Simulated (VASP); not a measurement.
Computed with PBEsol GGA, VASP's PBE PAW potentials (set 64) (plane waves; VASP 6.6.1).

The input files of a VASP run:

**POSCAR**
```
Ba
2.4474840
 -0.9999999206   0.9999999206   0.9999999206
  0.9999999206  -0.9999999206   0.9999999206
  0.9999999206   0.9999999206  -0.9999999206
Ba
1
direct
  0.0000000000   0.0000000000   0.0000000000
```

**INCAR**
```
# general
SYSTEM  = Ba
PREC    = Accurate
ENCUT   = 530
LREAL   = F
LASPH   = T

# electronic loop
EDIFF   = 1E-7
NELM    = 100
ALGO    = Normal
LMAXMIX = 4

# smearing
ISMEAR  = 1
SIGMA   = 0.1

# functional
GGA     = PS

# ions
IBRION  = 6
NSW     = 1
ISIF    = 3
POTIM   = 0.015
NFREE   = 2

# output
LWAVE   = F
LCHARG  = F
```

### KPOINTS
```
Automatic mesh
0
Gamma
10 10 10
0 0 0
```

POTCAR, in this order: Ba_sv (PBE.64 set). Program: vasp_std.

The run wrote:

File OUTCAR:
```
 ion  position               nearest neighbor table
   1  0.000  0.000  0.000-
  LATTYP: Found a body centered cubic cell.
 ALAT       =     4.8949676112
 Subroutine PRICEL returns:
 Original cell was already a primitive cell.
 Subroutine GETGRP returns: Found 48 space group operations
The static configuration has the point symmetry O_h .
The dynamic configuration has the point symmetry O_h .
 Subroutine INISYM returns: Found 48 space group operations
 Subroutine IBZKPT returns following result:
 Found     47 irreducible k-points:

 Following reciprocal coordinates:
            Coordinates               Weight
  0.000000  0.000000  0.000000      1.000000
  0.100000  0.000000  0.000000     12.000000
  0.200000  0.000000  0.000000     12.000000
  0.300000  0.000000  0.000000     12.000000
  0.400000  0.000000  0.000000     12.000000
  0.500000  0.000000  0.000000      6.000000
  0.100000  0.100000  0.000000     24.000000
  0.200000  0.100000  0.000000     48.000000
  0.300000  0.100000  0.000000     48.000000
  0.400000  0.100000 -0.000000     48.000000
...
```

### OSZICAR
```
...
DAV:   4    -0.214615118768E+01   -0.31274E-04   -0.77334E-04  2106   0.279E-01    0.132E-01
DAV:   5    -0.214656143349E+01   -0.41025E-03   -0.90365E-04  2342   0.232E-01    0.260E-02
DAV:   6    -0.214656696354E+01   -0.55300E-05   -0.26184E-05  2506   0.369E-02    0.140E-02
DAV:   7    -0.214657456120E+01   -0.75977E-05   -0.52093E-06  2347   0.143E-02    0.274E-03
DAV:   8    -0.214657458754E+01   -0.26340E-07   -0.28419E-07  2249   0.396E-03
   6 F= -.21465746E+01 E0= -.21462899E+01  d E =-.853963E-03
       N       E                     dE             d eps       ncg     rms          rms(c)
DAV:   1    -0.221986743329E+01   -0.73293E-01   -0.26857E+00  1842   0.130E+01    0.120E+00
DAV:   2    -0.216413028148E+01    0.55737E-01   -0.10307E-01  2049   0.283E+00    0.608E-01
DAV:   3    -0.214589589094E+01    0.18234E-01   -0.96249E-02  2579   0.218E+00    0.191E-01
DAV:   4    -0.214601506710E+01   -0.11918E-03   -0.96828E-04  2175   0.279E-01    0.154E-01
DAV:   5    -0.214650736182E+01   -0.49229E-03   -0.69976E-04  2160   0.219E-01    0.203E-02
DAV:   6    -0.214650365597E+01    0.37058E-05   -0.23706E-05  2408   0.379E-02    0.106E-02
DAV:   7    -0.214650342105E+01    0.23492E-06   -0.12802E-06  2458   0.104E-02    0.634E-04
DAV:   8    -0.214650343672E+01   -0.15672E-07   -0.37476E-08  1486   0.152E-03
   7 F= -.21465034E+01 E0= -.21462307E+01  d E =-.818270E-03
       N       E                     dE             d eps       ncg     rms          rms(c)
DAV:   1    -0.217066494446E+01   -0.24162E-01   -0.11394E+00  5078   0.815E+00    0.668E-01
DAV:   2    -0.215283215664E+01    0.17833E-01   -0.35853E-02  6010   0.158E+00    0.350E-01
DAV:   3    -0.214646449765E+01    0.63677E-02   -0.30406E-02  6090   0.123E+00    0.999E-02
DAV:   4    -0.214651368755E+01   -0.49190E-04   -0.62605E-04  6167   0.198E-01    0.792E-02
DAV:   5    -0.214659511815E+01   -0.81431E-04   -0.12040E-04  7120   0.879E-02    0.248E-02
DAV:   6    -0.214659857883E+01   -0.34607E-05   -0.22783E-05  6743   0.413E-02    0.113E-02
DAV:   7    -0.214659961506E+01   -0.10362E-05   -0.31255E-06  5626   0.148E-02    0.147E-03
DAV:   8    -0.214659995230E+01   -0.33723E-06   -0.20038E-07  6401   0.316E-03    0.821E-04
DAV:   9    -0.214659996209E+01   -0.97924E-08   -0.16724E-08  2972   0.124E-03
   8 F= -.21466000E+01 E0= -.21463107E+01  d E =-.867792E-03
       N       E                     dE             d eps       ncg     rms          rms(c)
DAV:   1    -0.216978041636E+01   -0.23180E-01   -0.83815E-01  5274   0.618E+00    0.632E-01
DAV:   2    -0.215252866351E+01    0.17252E-01   -0.20314E-02  5996   0.898E-01    0.333E-01
DAV:   3    -0.214654860992E+01    0.59801E-02   -0.21065E-02  6491   0.895E-01    0.543E-02
DAV:   4    -0.214657997306E+01   -0.31363E-04   -0.16974E-04  6435   0.979E-02    0.317E-02
DAV:   5    -0.214659994634E+01   -0.19973E-04   -0.19686E-05  6983   0.365E-02    0.359E-03
DAV:   6    -0.214660001763E+01   -0.71293E-07   -0.38042E-07  7523   0.420E-03
   9 F= -.21466000E+01 E0= -.21463108E+01  d E =-.867715E-03
       N       E                     dE             d eps       ncg     rms          rms(c)
DAV:   1    -0.215204388194E+01   -0.54439E-02   -0.73419E-01  5329   0.576E+00    0.380E-01
DAV:   2    -0.214728657236E+01    0.47573E-02   -0.79692E-03  6465   0.626E-01    0.224E-01
DAV:   3    -0.214605603016E+01    0.12305E-02   -0.96743E-03  6475   0.667E-01    0.431E-02
DAV:   4    -0.214629225932E+01   -0.23623E-03   -0.23905E-04  6562   0.101E-01    0.193E-02
DAV:   5    -0.214660630383E+01   -0.31404E-03   -0.99572E-05  7977   0.616E-02    0.495E-03
DAV:   6    -0.214660325473E+01    0.30491E-05   -0.99815E-07  6579   0.795E-03    0.114E-03
DAV:   7    -0.214659970192E+01    0.35528E-05   -0.63189E-08  5089   0.201E-03    0.350E-04
DAV:   8    -0.214659990385E+01   -0.20193E-06   -0.24713E-09  3071   0.431E-04    0.535E-05
DAV:   9    -0.214659995470E+01   -0.50854E-07   -0.34300E-10  2851   0.136E-04
  10 F= -.21466000E+01 E0= -.21463107E+01  d E =-.867794E-03
       N       E                     dE             d eps       ncg     rms          rms(c)
DAV:   1    -0.216974537484E+01   -0.23145E-01   -0.89163E-01  5186   0.646E+00    0.632E-01
DAV:   2    -0.215253770997E+01    0.17208E-01   -0.20524E-02  6222   0.899E-01    0.333E-01
DAV:   3    -0.214654815977E+01    0.59896E-02   -0.20993E-02  6570   0.892E-01    0.542E-02
DAV:   4    -0.214657939135E+01   -0.31232E-04   -0.16476E-04  6409   0.964E-02    0.326E-02
DAV:   5    -0.214659995284E+01   -0.20561E-04   -0.19984E-05  6877   0.376E-02    0.394E-03
DAV:   6    -0.214659998814E+01   -0.35304E-07   -0.19034E-07  7729   0.276E-03
  11 F= -.21466000E+01 E0= -.21463107E+01  d E =-.867737E-03
       N       E                     dE             d eps       ncg     rms          rms(c)
DAV:   1    -0.216434394382E+01   -0.17744E-01   -0.65308E-01  5368   0.537E+00    0.404E-01
DAV:   2    -0.215448923153E+01    0.98547E-02   -0.11190E-02  6519   0.652E-01    0.227E-01
DAV:   3    -0.214788783806E+01    0.66014E-02   -0.11756E-02  6322   0.621E-01    0.537E-02
DAV:   4    -0.214699272311E+01    0.89511E-03   -0.44165E-04  7027   0.146E-01    0.169E-02
DAV:   5    -0.214658514932E+01    0.40757E-03   -0.99766E-05  7828   0.622E-02    0.602E-03
DAV:   6    -0.214659794407E+01   -0.12795E-04   -0.95032E-07  6481   0.838E-03    0.641E-04
DAV:   7    -0.214659951627E+01   -0.15722E-05   -0.24861E-08  5182   0.122E-03    0.354E-04
DAV:   8    -0.214659997018E+01   -0.45392E-06   -0.34461E-09  2976   0.489E-04    0.249E-05
DAV:   9    -0.214660001975E+01   -0.49564E-07   -0.35924E-10  2846   0.133E-04
  12 F= -.21466000E+01 E0= -.21463108E+01  d E =-.867795E-03
       N       E                     dE             d eps       ncg     rms          rms(c)
DAV:   1    -0.216979770839E+01   -0.23198E-01   -0.90449E-01  5350   0.643E+00    0.632E-01
DAV:   2    -0.215253090086E+01    0.17267E-01   -0.20176E-02  6135   0.894E-01    0.333E-01
DAV:   3    -0.214654867879E+01    0.59822E-02   -0.20980E-02  6583   0.892E-01    0.543E-02
DAV:   4    -0.214658025696E+01   -0.31578E-04   -0.16171E-04  6515   0.965E-02    0.317E-02
DAV:   5    -0.214659993604E+01   -0.19679E-04   -0.19071E-05  7001   0.363E-02    0.372E-03
DAV:   6    -0.214660001218E+01   -0.76143E-07   -0.30763E-07  7698   0.370E-03
  13 F= -.21466000E+01 E0= -.21463108E+01  d E =-.867711E-03
       N       E                     dE             d eps       ncg     rms          rms(c)
DAV:   1    -0.215894633410E+01   -0.12346E-01   -0.75601E-01   846   0.603E+00    0.237E-01
DAV:   2    -0.215425524122E+01    0.46911E-02   -0.11494E-02   982   0.887E-01    0.152E-01
DAV:   3    -0.214715366496E+01    0.71016E-02   -0.84148E-03  1162   0.570E-01    0.211E-02
DAV:   4    -0.214707493414E+01    0.78731E-04   -0.65180E-05  1108   0.640E-02    0.465E-03
DAV:   5    -0.214706062796E+01    0.14306E-04   -0.11201E-06  1426   0.869E-03    0.146E-03
DAV:   6    -0.214705771999E+01    0.29080E-05   -0.63309E-08  1041   0.220E-03    0.142E-04
DAV:   7    -0.214705769083E+01    0.29153E-07   -0.18343E-09   659   0.359E-04
  14 F= -.21470577E+01 E0= -.21467744E+01  d E =-.849947E-03
       N       E                     dE             d eps       ncg     rms          rms(c)
DAV:   1    -0.214442666496E+01    0.26311E-02   -0.14869E+00   849   0.805E+00    0.741E-02
DAV:   2    -0.214706336734E+01   -0.26367E-02   -0.28256E-02   872   0.138E+00    0.453E-02
DAV:   3    -0.214705770818E+01    0.56592E-05   -0.54055E-04  1283   0.146E-01    0.651E-03
DAV:   4    -0.214705736756E+01    0.34062E-06   -0.12450E-05  1031   0.297E-02    0.106E-03
DAV:   5    -0.214705746179E+01   -0.94228E-07   -0.11063E-06  1235   0.554E-03    0.262E-04
DAV:   6    -0.214705745965E+01    0.21306E-08   -0.20805E-08   527   0.125E-03
  15 F= -.21470575E+01 E0= -.21467741E+01  d E =-.849938E-03
```

### OUTCAR
```
------------------------ aborting loop because EDIFF is reached ----------------------------------------
  FORCE on cell =-STRESS in cart. coord.  units (eV):
  Direction    XX          YY          ZZ          XY          YZ          ZX
  --------------------------------------------------------------------------------------
  Total        0.0016959      0.0016959      0.0016959      0.0000000      0.0000000     -0.0000000
  in kB        0.0463344      0.0463344      0.0463344      0.0000000      0.0000000     -0.0000000
  external PRESSURE =       0.0463344 kB  Pullay stress =       0.0000000 kB
  volume of cell :       58.64
      direct lattice vectors                 reciprocal lattice vectors
    -2.447483806  2.447483806  2.447483806     0.000000000  0.204291444  0.204291444
     2.447483806 -2.447483806  2.447483806     0.204291444  0.000000000  0.204291444
     2.447483806  2.447483806 -2.447483806     0.204291444  0.204291444  0.000000000
 POSITION                                       TOTAL-FORCE (eV/Angst)
 -----------------------------------------------------------------------------------
     -0.01500      0.00000      0.00000        -0.000000      0.000000      0.000000
 -----------------------------------------------------------------------------------
    total drift:                               -0.000170      0.000000      0.000000
  FREE ENERGIE OF THE ION-ELECTRON SYSTEM (eV)
  ---------------------------------------------------
  free  energy   TOTEN  =        -2.1470574597 eV

  energy  without entropy=       -2.1462075212  energy(sigma->0) =       -2.14677415

   1 f/i=    0.000000 THz     0.000000 2PiTHz    0.000000 cm-1     0.000000 meV
             X         Y         Z           dx          dy          dz
      0.000000  0.000000  0.000000    -0.523789    0.851848    0.000000

   2 f/i=    0.000000 THz     0.000000 2PiTHz    0.000000 cm-1     0.000000 meV
             X         Y         Z           dx          dy          dz
      0.000000  0.000000  0.000000     0.000000    0.000000    1.000000

   3 f/i=    0.000000 THz     0.000000 2PiTHz    0.000000 cm-1     0.000000 meV
             X         Y         Z           dx          dy          dz
      0.000000  0.000000  0.000000    -0.851848   -0.523789    0.000000

 ELASTIC MODULI CONTR FROM IONIC RELAXATION (kBar)
 Direction    XX          YY          ZZ          XY          YZ          ZX
 --------------------------------------------------------------------------------
 XX           0.0000      0.0000      0.0000      0.0000      0.0000      0.0000
 YY           0.0000      0.0000      0.0000      0.0000      0.0000      0.0000
 ZZ           0.0000      0.0000      0.0000      0.0000      0.0000      0.0000
 XY           0.0000      0.0000      0.0000      0.0000      0.0000      0.0000
 YZ           0.0000      0.0000      0.0000      0.0000      0.0000      0.0000
 ZX           0.0000      0.0000      0.0000      0.0000      0.0000      0.0000
 --------------------------------------------------------------------------------

 TOTAL ELASTIC MODULI (kBar)
 Direction    XX          YY          ZZ          XY          YZ          ZX
 --------------------------------------------------------------------------------
 XX         124.8989     76.5869     76.5869      0.0000      0.0000      0.0000
 YY          76.5869    124.8989     76.5869      0.0000      0.0000     -0.0000
 ZZ          76.5869     76.5869    124.8989      0.0000     -0.0000     -0.0000
 XY           0.0000      0.0000      0.0000    110.3713      0.0000      0.0000
 YZ           0.0000      0.0000     -0.0000      0.0000    110.3713      0.0000
 ZX           0.0000     -0.0000     -0.0000      0.0000      0.0000    110.3713
 --------------------------------------------------------------------------------
```
(Selected blocks of OUTCAR.)

Finite-difference elastic constants of metals are sensitive to mesh and smearing, the shear constants most of all; only one mesh and one smearing width were run here.

The compound is Ba in the bcc structure. It was relaxed first, which changed the volume by -7 %.
